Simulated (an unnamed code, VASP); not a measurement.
# P2O5: VASP beside the unnamed code, part 2 of 3

Aim: how closely do two programs agree when they are given the same cell, functional and k mesh?  The structure shown is frame 50 of the unnamed code's trajectory.

VASP 6.6.1 and the unnamed code.

So far: The starting structure; the unnamed code: dynamics, PBEsol.

## Step 3: VASP: single point, PBEsol

Level of this step: PBEsol; plane waves and PAW (P, O) (VASP).

The same cell, functional, mesh and smearing now go to VASP, with its own data sets and cutoff.

Lines of VASP's logs that name or quote its potential files are left out.

INCAR

```
SYSTEM = P2O5
PREC = Accurate
ENCUT = 520
EDIFF = 1E-06
NELM = 120
ISMEAR = -1
SIGMA = 0.1
LREAL = .FALSE.
ALGO = Normal
GGA = PS
NBANDS = 100
LORBIT = 11
LWAVE = .FALSE.
LCHARG = .FALSE.
ISIF = 2
LASPH = .TRUE.
GGA_COMPAT = .FALSE.
```

POSCAR

```
P2O5
1.0
    7.4285031049      0.0000000000      0.0000000000
    0.0000000000      7.4285031049      0.0000000000
    0.0000000000      0.0000000000      7.4285031049
P O
8 20
Direct
    0.9349965803      0.4883417223      0.9818932424
    0.9057161328      0.7574552936      0.3324572885
    0.7699634663      0.1693034225      0.8758242284
    0.4919470246      0.9024322808      0.3468628826
    0.4508737430      0.9274218376      0.9091508618
    0.2818102073      0.5773212906      0.5574444732
    0.6100631495      0.3189980493      0.5368903995
    0.1869960853      0.1734637493      0.0734058918
    0.9047318020      0.6292679607      0.8363409037
    0.9715514691      0.7294089971      0.5087967181
    0.7378232091      0.3424322456      0.3854900455
    0.3443977830      0.7748001069      0.4430661135
    0.6271126140      0.0361885687      0.0002414881
    0.3098687538      0.1192973857      0.8937149122
    0.1152062519      0.3829837532      0.0182005571
    0.8054999662      0.3338862440      0.0327110316
    0.9463062613      0.6203517633      0.1907490621
    0.5276476222      0.1003504999      0.4301064366
    0.4834501580      0.5035940548      0.5597900332
    0.6637369508      0.7735022822      0.3076529642
    0.1932698930      0.3593935363      0.4827444977
    0.4712024685      0.8907211731      0.7157637178
    0.6074497024      0.2675421915      0.7426404650
    0.2936510854      0.1906347726      0.2341370765
    0.2268492018      0.6410590307      0.7321637917
    0.0211135403      0.0318668367      0.0470443224
    0.0047858902      0.9369378866      0.2777805933
    0.0165186570      0.3450664237      0.5273517349
```

KPOINTS

```
Automatic mesh
0
Gamma
1 1 1
0 0 0
```

PAW data sets: P and O (PBE family, release 64).

Started as:

```sh
$ mpirun -np 4 vasp_gam
```

Numbers of over 12 decimals in the logs are rounded to 6 here.

The log of the run:

```text
[banner, memory and clock lines left out]
running    4 mpi-ranks, on    1 nodes
 distrk:  each k-point on    4 cores,    1 groups
 distr:  one band on    1 cores,    4 groups

 POSCAR found type information on POSCAR P O
 POSCAR found :  2 types and      28 ions
|                                                                             |
|               ----> ADVICE to this user running VASP <----                  |
|                                                                             |
|     You have a (more or less) 'large supercell' and for larger cells it     |
|     might be more efficient to use real-space projection operators.         |
|     Therefore, try LREAL= Auto in the INCAR file.                           |
|     Mind: For very accurate calculation, you might also keep the            |
|     reciprocal projection scheme (i.e. LREAL=.FALSE.).                      |
|                                                                             |

|                                                                             |
|               ----> ADVICE to this user running VASP <----                  |
|                                                                             |
|     You enforced a specific xc type in the INCAR file but a different       |
|     [... a line on the potential file left out ...]
|     I HOPE YOU KNOW WHAT YOU ARE DOING!                                     |
|                                                                             |

 LDA part: xc-table for (Slater+PW92), standard interpolation
 POSCAR, INCAR and KPOINTS ok, starting setup
 FFT: planning ... GRIDC
 FFT: planning ... GRID_SOFT
 FFT: planning ... GRID
 WAVECAR not read
 entering main loop
       N       E                     dE             d eps       ncg     rms          rms(c)
DAV:   1     0.151653169325E+04    0.15165E+04   -0.95120E+04   200   0.156E+03
DAV:   2    -0.714202863825E+02   -0.15880E+04   -0.15266E+04   248   0.372E+02
DAV:   3    -0.207551504196E+03   -0.13613E+03   -0.13371E+03   232   0.117E+02
DAV:   4    -0.210971877065E+03   -0.34204E+01   -0.34021E+01   264   0.190E+01
DAV:   5    -0.211028304025E+03   -0.56427E-01   -0.56323E-01   240   0.246E+00    0.507E+01
DAV:   6    -0.189336864097E+03    0.21691E+02   -0.11493E+02   232   0.376E+01    0.310E+01
DAV:   7    -0.191240695907E+03   -0.19038E+01   -0.28163E+01   280   0.210E+01    0.238E+01
DAV:   8    -0.188825679691E+03    0.24150E+01   -0.87916E+00   296   0.157E+01    0.134E+01
DAV:   9    -0.186686018845E+03    0.21397E+01   -0.39884E+00   256   0.103E+01    0.843E+00
DAV:  10    -0.186265348969E+03    0.42067E+00   -0.17585E+00   232   0.585E+00    0.610E+00
DAV:  11    -0.186138128402E+03    0.12722E+00   -0.92003E-01   248   0.260E+00    0.245E+00
DAV:  12    -0.186157923725E+03   -0.19795E-01   -0.82237E-02   240   0.155E+00    0.394E+00
DAV:  13    -0.186104514238E+03    0.53409E-01   -0.61740E-02   256   0.108E+00    0.146E+00
DAV:  14    -0.186108302850E+03   -0.37886E-02   -0.14104E-01   248   0.827E-01    0.105E+00
DAV:  15    -0.186100618724E+03    0.76841E-02   -0.26477E-02   264   0.501E-01    0.312E-01
DAV:  16    -0.186101232717E+03   -0.61399E-03   -0.33028E-03   232   0.193E-01    0.104E-01
DAV:  17    -0.186101455329E+03   -0.22261E-03   -0.44890E-04   232   0.877E-02    0.137E-01
DAV:  18    -0.186101463379E+03   -0.80498E-05   -0.11475E-04   232   0.453E-02    0.775E-02
DAV:  19    -0.186101463112E+03    0.26753E-06   -0.27274E-05   240   0.242E-02    0.134E-02
DAV:  20    -0.186101480991E+03   -0.17879E-04   -0.15181E-05   216   0.150E-02    0.176E-02
DAV:  21    -0.186101482116E+03   -0.11253E-05   -0.31539E-06   176   0.817E-03    0.440E-03
DAV:  22    -0.186101482800E+03   -0.68365E-06   -0.14919E-06   128   0.514E-03
   1 F= -.18610148E+03 E0= -.18593615E+03  d E =-.330669E+00
```

Parts of OUTCAR (step 3):

```text
ion  position               nearest neighbor table
   1  0.935  0.488  0.982-   9 1.52  16 1.54  15 1.57  17 1.84   3 2.78
   2  0.906  0.757  0.332-  10 1.41  17 1.50  27 1.58  20 1.81
   3  0.770  0.169  0.876-  16 1.71  13 1.72  23 1.72   1 2.78
   4  0.492  0.902  0.347-  12 1.62  18 1.62  20 1.62
   5  0.451  0.927  0.909-  22 1.47  13 1.68  14 1.77   8 2.94
   6  0.282  0.577  0.557-  25 1.44  19 1.59  12 1.76  21 1.83
   7  0.610  0.319  0.537-  11 1.48  23 1.58  19 1.67  18 1.91
   8  0.187  0.173  0.073-  24 1.44  26 1.63  14 1.67  15 1.70   5 2.94
   9  0.905  0.629  0.836-   1 1.52
  10  0.972  0.729  0.509-   2 1.41
  11  0.738  0.342  0.385-   7 1.48
  12  0.344  0.775  0.443-   4 1.62   6 1.76
  13  0.627  0.036  0.000-   5 1.68   3 1.72
  14  0.310  0.119  0.894-   8 1.67   5 1.77
  15  0.115  0.383  0.018-   1 1.57   8 1.70
  16  0.805  0.334  0.033-   1 1.54   3 1.71
  17  0.946  0.620  0.191-   2 1.50   1 1.84
  18  0.528  0.100  0.430-   4 1.62   7 1.91
  19  0.483  0.504  0.560-   6 1.59   7 1.67
  20  0.664  0.774  0.308-   4 1.62   2 1.81
  21  0.193  0.359  0.483-  28 1.36   6 1.83
  22  0.471  0.891  0.716-   5 1.47
  23  0.607  0.268  0.743-   7 1.58   3 1.72
  24  0.294  0.191  0.234-   8 1.44
  25  0.227  0.641  0.732-   6 1.44
  26  0.021  0.032  0.047-   8 1.63  27 1.86
  27  0.005  0.937  0.278-   2 1.58  26 1.86
  28  0.017  0.345  0.527-  21 1.36

  LATTYP: Found a simple cubic cell.
 ALAT       =     7.4285031049

 Subroutine GETGRP returns: Found  1 space group operations
 (whereof  1 operations were pure point group operations)

The static configuration has the point symmetry C_1 .

 Found      1 irreducible k-points:

   k-points           NKPTS =      1   k-points in BZ     NKDIM =      1   number of bands    NBANDS=    100

   dimension x,y,z NGX =    56 NGY =   56 NGZ =   56
   dimension x,y,z NGXF=   112 NGYF=  112 NGZF=  112

   ENCUT  =  520.0 eV  38.22 Ry    6.18 a.u.  13.81 13.81 13.81*2*pi/ulx,y,z

   NELECT =     160.0000    total number of electrons

 k-points in reciprocal lattice and weights: Automatic mesh
   0.00000000  0.00000000  0.00000000       1.000

 average (electrostatic) potential at core
       1 -89.8650       2 -88.9248       3 -89.2534       4 -89.4909       5 -88.1906
       6 -89.1344       7 -90.1453       8 -89.1134       9 -73.2953      10 -73.6442
      11 -73.6559      12 -74.9396      13 -74.9873      14 -74.4375      15 -75.4414
      16 -75.8828      17 -74.8554      18 -74.6202      19 -75.5517      20 -75.1191
      21 -76.4326      22 -73.1970      23 -76.1329      24 -73.1983      25 -73.0149
      26 -74.6601      27 -74.1940      28 -74.5336

 E-fermi :   1.2439

 k-point     1 :       0.0000    0.0000    0.0000
  band No.  band energies     occupation
    ...
     77      -0.0490      2.00000
     78       0.2929      1.99985
     79       0.5923      1.99704
     80       1.2031      1.20129
     81       1.3419      0.54587
     82       1.4358      0.25594
     83       3.2434      0.00000
     84       3.7664      0.00000
     85       4.8099      0.00000
     86       4.9257      0.00000
    ...

  Total       -3.9644032    -25.1990266      1.8637970     -1.2940552     -1.5789309      5.5430649
  in kB      -15.4947465    -98.4896106      7.2845924     -5.0577745     -6.1712022     21.6648966
  external PRESSURE =     -35.5665882 kB  Pullay stress =       0.0000000 kB

  energy-cutoff  :      520.00
  volume of cell :      409.92
      direct lattice vectors                 reciprocal lattice vectors
     7.428503105  0.000000000  0.000000000     0.134616623  0.000000000  0.000000000
     0.000000000  7.428503105  0.000000000     0.000000000  0.134616623  0.000000000
     0.000000000  0.000000000  7.428503105     0.000000000  0.000000000  0.134616623

 POSITION                                       TOTAL-FORCE (eV/Angst)
 -----------------------------------------------------------------------------------
      6.94562      3.62765      7.29400         1.105998      4.534521      0.634305
      6.72812      5.62676      2.46966        -2.447695      2.777294     -4.523551
      5.71968      1.25767      6.50606        -0.151900     -1.629363      0.919027
      3.65443      6.70372      2.57667         0.122498      0.648488      0.684521
      3.34932      6.88936      6.75363        -0.784589      2.084302      1.142993
      2.09343      4.28863      4.14098         1.064760      0.672945     -0.846364
      4.53186      2.36968      3.98829        -1.462403     -0.077725     -2.287414
      1.38910      1.28858      0.54530        -1.019301     -0.761177     -3.849567
      6.72080      4.67452      6.21276        -0.106232     -3.325531      2.729680
      7.21717      5.41842      3.77960         0.857106     -0.990370      4.011431
      5.48092      2.54376      2.86361        -0.270543      0.655276      1.727075
      2.55836      5.75560      3.29132        -0.118618     -0.109013     -1.285816
      4.65851      0.26883      0.00179         1.247071      1.397144     -1.268310
      2.30186      0.88620      6.63896        -1.018345      0.064650      1.780246
      0.85581      2.84500      0.13520         1.000509     -0.553858     -0.573331
      5.98366      2.48028      0.24299        -2.709833     -0.876658     -0.829318
      7.02964      4.60828      1.41698        -0.159174     -3.197480     -3.119444
      3.91963      0.74545      3.19505         0.152351     -1.961113      0.836508
      3.59131      3.74095      4.15840         1.593915     -2.482200     -0.732416
      4.93057      5.74596      2.28540         1.297053      0.874624      0.766199
      1.43571      2.66976      3.58607        -1.804135      1.988299      1.167206
      3.50033      6.61672      5.31705         1.120152     -0.510488     -0.027878
      4.51244      1.98744      5.51671         0.643471      0.102553     -0.141203
      2.18139      1.41613      1.73929         0.229617     -0.225924      0.835194
      1.68515      4.76211      5.43888        -0.450469     -0.183405      1.386829
      0.15684      0.23672      0.34947         0.802084      1.194685      0.227381
      0.03555      6.96005      2.06349        -0.723594      0.155202      0.778155
      0.12271      2.56333      3.91743         1.990245     -0.265678     -0.142139
 -----------------------------------------------------------------------------------
    total drift:                               -0.000196     -0.002050      0.001668

  FREE ENERGIE OF THE ION-ELECTRON SYSTEM (eV)
  ---------------------------------------------------
  free  energy   TOTEN  =      -186.1014827997 eV

  energy  without entropy=     -185.7708133107  energy(sigma->0) =     -185.93614806

 total charge
# of ion       s       p       d       tot
------------------------------------------
    1        0.910   1.405   0.000   2.315
    2        0.934   1.532   0.000   2.466
    3        1.104   1.142   0.000   2.247
    4        0.984   1.234   0.000   2.218
    5        1.030   1.336   0.000   2.366
    6        0.965   1.389   0.000   2.354
    7        0.926   1.359   0.000   2.285
    8        0.925   1.445   0.000   2.369
    9        1.602   3.391   0.000   4.993
   10        1.606   3.533   0.000   5.139
   11        1.603   3.445   0.000   5.048
   12        1.566   3.519   0.000   5.084
   13        1.576   3.493   0.000   5.069
   14        1.575   3.476   0.000   5.051
   15        1.553   3.616   0.000   5.170
   16        1.576   3.593   0.000   5.169
   17        1.545   3.645   0.000   5.190
   18        1.562   3.463   0.000   5.025
   19        1.561   3.598   0.000   5.159
   20        1.563   3.496   0.000   5.059
   21        1.607   3.256   0.000   4.863
   22        1.598   3.496   0.000   5.094
   23        1.576   3.557   0.000   5.133
   24        1.604   3.536   0.000   5.140
   25        1.601   3.512   0.000   5.113
   26        1.604   3.306   0.000   4.911
   27        1.604   3.340   0.000   4.945
   28        1.613   3.196   0.000   4.809
--------------------------------------------------
tot         39.473  80.310   0.000 119.783
```

The gap is under twice the smearing width, so the edge states are partly filled and the run can't tell a small gap from a semimetal. The PAW data sets were made with PBE, which is usual practice but a small mismatch for other functionals.

## Step 4: Differences

Known differences besides the PAW data sets themselves: the cutoff is 320 eV in the unnamed code and 520 eV in VASP; the unnamed code makes its cores anew for this functional, VASP keeps those of its PBE data sets. Total energies have different zeros and are not compared.

Forces on 10 of the 28 atoms, picked by the larger force of the two programs (eV/Å; atoms numbered as in POSCAR):

```
atom         unnamed x, y, z            VASP x, y, z
  P1     1.089, 4.624, 0.507     1.106, 4.535, 0.634
  P2   -2.496, 2.951, -4.623   -2.448, 2.777, -4.524
  P7  -1.379, -0.075, -2.366  -1.462, -0.078, -2.287
  P8  -1.126, -0.873, -3.927  -1.019, -0.761, -3.850
  O9   -0.074, -3.422, 2.828   -0.106, -3.326, 2.730
 O10    0.902, -1.035, 4.192    0.857, -0.990, 4.011
 O16  -2.781, -0.909, -0.783  -2.710, -0.877, -0.829
 O17  -0.135, -3.277, -3.211  -0.159, -3.197, -3.119
 O19   1.656, -2.478, -0.730   1.594, -2.482, -0.732
 O21    -1.949, 2.060, 1.243    -1.804, 1.988, 1.167
```

The forces differ by 70 meV/Å r.m.s., which is 4.4 % of the r.m.s. force of 1.59 eV/Å (both taken over all components).

## Step 5: unnamed code: dynamics, PBEsol

This run makes the geometry at which the two programs are then compared.

The structure compared here is frame 40 of the unnamed code's trajectory.

input.yaml

```yaml
crystal:
  lattice:
    - [7.4285031049, 0.0, 0.0]
    - [0.0, 7.4285031049, 0.0]
    - [0.0, 0.0, 7.4285031049]
  atoms:
    - { symbol: P, position: [0.9580445735, 0.6168806752, 0.9813362481] }
    - { symbol: P, position: [-0.0632170981, 0.7540752831, 0.3481326639] }
    - { symbol: P, position: [0.7974427125, 0.2648922166, 0.8069569195] }
    - { symbol: P, position: [0.5620321961, 0.8753613794, 0.2800536998] }
    - { symbol: P, position: [0.5773360562, 0.9424616005, 0.8254787321] }
    - { symbol: P, position: [0.5033997347, 0.6467310798, 0.6075490482] }
    - { symbol: P, position: [0.6143091356, 0.258942012, 0.4043458847] }
    - { symbol: P, position: [0.1928505268, 0.2645409895, 0.9251490516] }
    - { symbol: O, position: [0.8611991884, 0.7448943974, 0.8637225892] }
    - { symbol: O, position: [-0.1488678072, 0.6333455593, 0.4790062769] }
    - { symbol: O, position: [0.6822098372, 0.3565381336, 0.2505375723] }
    - { symbol: O, position: [0.4657476149, 0.7651455393, 0.4373715893] }
    - { symbol: O, position: [0.7156626055, 1.0840809929, 0.8927827646] }
    - { symbol: O, position: [0.3564730445, 0.3331972329, 0.8435643312] }
    - { symbol: O, position: [0.0958354048, 0.4783923704, 0.9566652789] }
    - { symbol: O, position: [0.7799697894, 0.4453461103, -0.05827081] }
    - { symbol: O, position: [1.022526953, 0.6944276032, 0.1719033331] }
    - { symbol: O, position: [0.5099669119, 0.0849200003, 0.3814554056] }
    - { symbol: O, position: [0.5873870305, 0.4742016952, 0.5355399408] }
    - { symbol: O, position: [0.7512169973, -0.0828173787, 0.3129653805] }
    - { symbol: O, position: [0.1895280568, 0.3276224227, 0.4980088128] }
    - { symbol: O, position: [0.6271820409, 0.8627609804, 0.6478698489] }
    - { symbol: O, position: [0.75094611, 0.1803102537, 0.6075876599] }
    - { symbol: O, position: [0.1759237776, 0.1529020161, 0.0810815108] }
    - { symbol: O, position: [0.3488876468, 0.7132497713, 0.7300818503] }
    - { symbol: O, position: [-0.0075172138, 1.1940569335, 0.7771568056] }
    - { symbol: O, position: [0.0920455487, 0.8879713166, 0.362174392] }
    - { symbol: O, position: [1.2312118975, 0.1883465242, 0.4204424602] }
kpoints:
  mp_grid: { grid: [1, 1, 1] }
scf:
  occupations: { method: fermi_dirac, width: 0.1 }
  n_extra_bands: 20
hamiltonian:
  xc: pbesol
  pseudopotentials: { kind: paw }
output:
  forces: true
basis:
  ecutwfc: 320
md:
  timestep: 1.5
  n_steps: 120
  ensemble: nvt_langevin
  temperature: 1210
  seed: 0
```

Started as:

```sh
$ dft run input.yaml --threads 8 --pin off --max-ram 40960MiB --backend cuda --events-out ev --progress --plain --runs-dir out
```

The log of the run:

```text
[...]
Crystal: 28 atoms, lattice volume = 409.925 Å³
Basis set: ecut = 320 eV, 5377 PW (Γ), exchange–correlation on 90×90×90 points (8 copies of the dense FFT grid, shifted against one another)
Bands: 100, of which v1, the nominal top of the filled ones, is band 80 counted from 1 (79 counted from 0)
Symmetry: 1 space group operations
k-points: 1
[...]
md step    25: t =    37.50 fs  T =  1384.6 K  F+E_penalty+E_count = -17120.60949010 eV  E_kin = 5.011102 eV  (10 SCF iters)
md step    30: t =    45.00 fs  T =  1599.0 K  F+E_penalty+E_count = -17121.55807478 eV  E_kin = 5.787103 eV  (16 SCF iters)
md step    35: t =    52.50 fs  T =  1461.9 K  F+E_penalty+E_count = -17120.60809617 eV  E_kin = 5.290871 eV  (13 SCF iters)
md step    36: t =    54.00 fs  T =  1414.1 K  F+E_penalty+E_count = -17120.55888475 eV  E_kin = 5.118200 eV  (14 SCF iters)
[...]
```

It took 28 s on 1 × NVIDIA GB200 with 8 threads of Arm Neoverse V2, shared host; peak memory 1 GiB.

[end of part 2 of 3]

[Lines on the potential files, build, host, timing and source positions are cut from VASP's logs without a mark.]

[Logs are printed without paths, hosts, clocks, repeated set-up lines and the standing remarks that a program may print on its own settings, such as how far it seeks lower states.]

[Hosts, paths, dates, database ids (printed as entryN), source tags and the programs' standing remarks are cut or masked in the printed files.]
